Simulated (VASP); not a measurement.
# CoP (P1) in VASP: single point with r2SCAN

Aim: the single point of CoP with r2SCAN.

Everything below comes from runs of VASP 6.6.1. Logs are shortened: lines on timing, memory, paths and dates and some standing lists are left out, and cuts for length are marked.

### Step 1. The cell of the first run

The typed cell holds 4 atoms: a = 3.358 Å, b = 3.358 Å, c = 4.758 Å, α = 90.00°, β = 90.00°, γ = 90.00°.

### Step 2. Single point, r2SCAN, collinear spin, antiferromagnetic start

Input file POSCAR:

```
CoP
1.0
    2.3744900000      2.3744900000      0.0000000000
   -2.3744900000      2.3744900000      0.0000000000
    0.0000000000      0.0000000000      4.7582200000
Co P
2 2
Direct
    0.9976750000      0.9986080000      0.0015790000
    0.5014750000      0.5021850000      0.4996370000
    0.5004350000      0.4971930000      0.9999870000
    0.9964420000      0.9995490000      0.5004440000
```

Input file INCAR.step1:

```
SYSTEM = CoP
PREC = Accurate ; ENCUT = 660
ISMEAR = -1 ; SIGMA = 0.1
LREAL = .False. ; LASPH = .True.
NELM = 200 ; ISPIN = 2
MAGMOM = 0.77 -0.77 0 0 ; LMAXMIX = 4
NBANDS = 26 ; GGA = PE
ALGO = Normal ; EDIFF = 1E-5
LWAVE = .True. ; LCHARG = .False.
GGA_COMPAT = .False.
```

Input file INCAR.step2:

```
SYSTEM = CoP
PREC = Accurate ; ENCUT = 660
EDIFF = 1E-6 ; ISMEAR = -1
SIGMA = 0.1 ; LREAL = .False.
LASPH = .True. ; NELM = 200
ALGO = Normal ; ISIF = 2
LWAVE = .False. ; LCHARG = .True.
ISPIN = 2 ; MAGMOM = 0.77 -0.77 0 0
LORBIT = 11 ; LMAXMIX = 4
METAGGA = R2SCAN ; LMIXTAU = .True.
LELF = .True. ; LVHAR = .True.
NBANDS = 26 ; ISTART = 1
GGA_COMPAT = .False.
```

Input file KPOINTS:

```
Automatic mesh
0
Gamma
  3 4 2
  0 0 0
```

Potentials or basis: VASP PAW PBE potentials, release 64 (Co, P).

Started as:

```sh
$ cat potpaw_PBE.64/Co/POTCAR potpaw_PBE.64/P/POTCAR > POTCAR
$ cp INCAR.step1 INCAR
$ mpirun -np 1 vasp_std > vasp.out
$ cp INCAR.step2 INCAR
$ mpirun -np 1 vasp_std > vasp.out
```

OUTCAR:

```text
SYSTEM = CoP
   PREC = Accurate
   ENCUT = 660
   EDIFF = 1E-6
   ISMEAR = -1
   LREAL = .False.
   LASPH = .True.
   NELM = 200
   ISIF = 2
   ISPIN = 2
   LORBIT = 11
   METAGGA = R2SCAN
   ISTART = 1

 ion  position               nearest neighbor table
   1  0.998  0.999  0.002-   3 2.36   3 2.37   4 2.37   3 2.38   3 2.38   4 2.38
   2  0.501  0.502  0.500-   4 2.36   4 2.37   3 2.38   4 2.38   3 2.38   4 2.39
   3  0.500  0.497  1.000-   1 2.36   1 2.37   2 2.38   1 2.38   2 2.38   1 2.38
   4  0.996  1.000  0.500-   2 2.36   2 2.37   1 2.37   2 2.38   1 2.38   2 2.39

  LATTYP: Found a simple tetragonal cell.
 ALAT       =     3.3580359617
 C/A-ratio  =     1.4169651708

  Lattice vectors:

 A1 = (   2.3744900000,   2.3744900000,   0.0000000000)
 A2 = (  -2.3744900000,   2.3744900000,   0.0000000000)
 A3 = (   0.0000000000,   0.0000000000,   4.7582200000)

Analysis of symmetry for initial positions (statically):
=====================================================================
 Subroutine PRICEL returns:
 Original cell was already a primitive cell.

 Routine SETGRP: Setting up the symmetry group for a
 simple tetragonal supercell.

 Subroutine GETGRP returns: Found  1 space group operations
 (whereof  1 operations were pure point group operations)
 out of a pool of 16 trial point group operations.

The static configuration has the point symmetry C_1 .

Analysis of symmetry for dynamics (positions and initial velocities):
=====================================================================
 Subroutine PRICEL returns:
 Original cell was already a primitive cell.

 Routine SETGRP: Setting up the symmetry group for a
 simple tetragonal supercell.

 Subroutine GETGRP returns: Found  1 space group operations
 (whereof  1 operations were pure point group operations)
 out of a pool of 16 trial point group operations.

The dynamic configuration has the point symmetry C_1 .

Analysis of structural, dynamic, and magnetic symmetry:
=====================================================================
 Subroutine PRICEL returns:
 Original cell was already a primitive cell.

 Routine SETGRP: Setting up the symmetry group for a
 simple tetragonal supercell.

 Subroutine GETGRP returns: Found  1 space group operations
 (whereof  1 operations were pure point group operations)
 out of a pool of 16 trial point group operations.

The overall configuration has the point symmetry C_1 .

 Subroutine INISYM returns: Found  1 space group operations
 (whereof  1 operations are pure point group operations),
 and found     1 'primitive' translations

----------------------------------------------------------------------------------------
[... 139 lines left out ...]
 spin polarized calculation
  energy-cutoff  :      660.00
  volume of cell :       53.66
 maximum number of plane-waves:      2112
   NGX = 15   NGY = 15   NGZ = 19

 number of electron      28.0000000 magnetization       0.0000953

 number of electron      28.0000000 magnetization      -0.0000521

 Free energy of the ion-electron system (eV)
  ---------------------------------------------------
  ext. energy  EPLUGINS =         0.00000000
  ---------------------------------------------------
  free energy    TOTEN  =       -43.90026576 eV

  energy without entropy =      -43.79156690  energy(sigma->0) =      -43.84591633

 E-fermi :   8.7849     XC(G=0): -12.6366

 val. band max:        8.7758754681   @ k =   0.3333   0.0000   0.0000
 cond. band min:       8.8641557086   @ k =   0.0000   0.2500   0.0000
 fundamental gap:      0.0882802406
 Fermi energy:         8.7849309813

 spin component 1

 k-point     1 :       0.0000    0.0000    0.0000
  band No.  band energies     occupation
      1      -5.3601      1.00000
      2      -1.9044      1.00000
      3       2.9481      1.00000
      4       5.9014      1.00000
      5       6.8057      1.00000
      6       6.8541      1.00000
[... 395 lines left out ...]
     25      20.3170      0.00000
     26      20.3178      0.00000
 Fermi energy:         8.7849309813

 spin component 2

 k-point     1 :       0.0000    0.0000    0.0000
  band No.  band energies     occupation
      1      -5.3601      1.00000
      2      -1.9045      1.00000
      3       2.9481      1.00000
      4       5.9014      1.00000
      5       6.8056      1.00000
      6       6.8541      1.00000
[... 395 lines left out ...]
     25      20.3170      0.00000
     26      20.3178      0.00000

------------------------ aborting loop because EDIFF is reached ----------------------------------------

  FORCE on cell =-STRESS in cart. coord.  units (eV):
  Direction    XX          YY          ZZ          XY          YZ          ZX
  --------------------------------------------------------------------------------------
  -------------------------------------------------------------------------------------
  Total       -5.7556334     -5.7500502     -3.0996844     -0.2019666      0.0012014     -0.0004484
  in kB     -171.8654200   -171.6987043    -92.5577657     -6.0307999      0.0358752     -0.0133908
  external PRESSURE =    -145.3739633 kB  Pullay stress =       0.0000000 kB

 VOLUME and BASIS-vectors are now :
 -----------------------------------------------------------------------------
  energy-cutoff  :      660.00
  volume of cell :       53.66
      direct lattice vectors                 reciprocal lattice vectors
     2.374490000  2.374490000  0.000000000     0.210571533  0.210571533  0.000000000
    -2.374490000  2.374490000  0.000000000    -0.210571533  0.210571533  0.000000000
     0.000000000  0.000000000  4.758220000     0.000000000  0.000000000  0.210162624

 POSITION                                       TOTAL-FORCE (eV/Angst)
 -----------------------------------------------------------------------------------
     -0.00222      4.74015      0.00751        -0.012195     -0.018247      0.044887
     -0.00169      2.38318      2.37738        -0.003537      0.068786     -0.029804
      0.00770      2.36886      4.75816         0.028303     -0.016891     -0.056650
     -0.00738      4.73946      2.38122        -0.012571     -0.033648      0.041567
 -----------------------------------------------------------------------------------
    total drift:                               -0.000230     -0.000232     -0.001944

  FREE ENERGIE OF THE ION-ELECTRON SYSTEM (eV)
  ---------------------------------------------------
  free  energy   TOTEN  =       -43.9002657618 eV

  energy  without entropy=      -43.7915669018  energy(sigma->0) =      -43.84591633

 total charge

# of ion       s       p       d       tot
------------------------------------------
    1        0.434   0.438   7.438   8.310
    2        0.434   0.438   7.438   8.311
    3        1.029   1.405   0.000   2.433
    4        1.029   1.405   0.000   2.433
--------------------------------------------------
tot          2.926   3.686  14.876  21.488

 magnetization (x)

# of ion       s       p       d       tot
------------------------------------------
    1        0.000   0.000   0.000   0.000
    2       -0.000   0.000  -0.000  -0.000
    3       -0.000  -0.000   0.000  -0.000
    4        0.000   0.000   0.000   0.000
--------------------------------------------------
tot         -0.000   0.000  -0.000  -0.000
```

OUTCAR.step1:

```text
SYSTEM = CoP
   PREC = Accurate
   ENCUT = 660
   ISMEAR = -1
   LREAL = .False.
   LASPH = .True.
   NELM = 200
[... 1070 lines left out ...]
     -0.00169      2.38318      2.37738        -0.010014      0.039926     -0.044046
      0.00770      2.36886      4.75816         0.012759     -0.020056     -0.053112
     -0.00738      4.73946      2.38122        -0.004442     -0.006122      0.045002
 -----------------------------------------------------------------------------------
    total drift:                                0.000000      0.000046      0.000011

  FREE ENERGIE OF THE ION-ELECTRON SYSTEM (eV)
  ---------------------------------------------------
  free  energy   TOTEN  =       -24.8776044870 eV

  energy  without entropy=      -24.7431403740  energy(sigma->0) =      -24.81037243
```

Wall time 5.4 min (1 thread of Intel Xeon (Emerald Rapids), shared host); peak memory 0.24 GiB.

What came out:

* Free energy: -43.9003 eV
* Pressure: -14.5 GPa
* Largest force: 0.075 eV/Å
* Band gap on the k mesh: zero (filled and empty bands overlap)
* Net moment: 0.00 μB per cell
* Valence electrons inside the program's atomic spheres: Co 8.31; P 2.43

Forces in eV/Å, atoms in the order of the input:
```
Co  -0.012 -0.018  0.045
Co  -0.004  0.069 -0.030
P    0.028 -0.017 -0.057
P   -0.013 -0.034  0.042
```

Stress tensor (GPa, compression positive):
```
-17.19  -0.60   0.00
 -0.60 -17.17   0.00
  0.00   0.00  -9.26
```

Caveat: the k points lie up to 0.66 Å⁻¹ apart, too coarse for converged energies and pressures of a metal; the moments typed at the start vanished in this run; the PAW data sets were made with another functional, which shifts forces and pressure a little.

The gap in the log of VASP goes by the Fermi energy; the results here count the filled bands.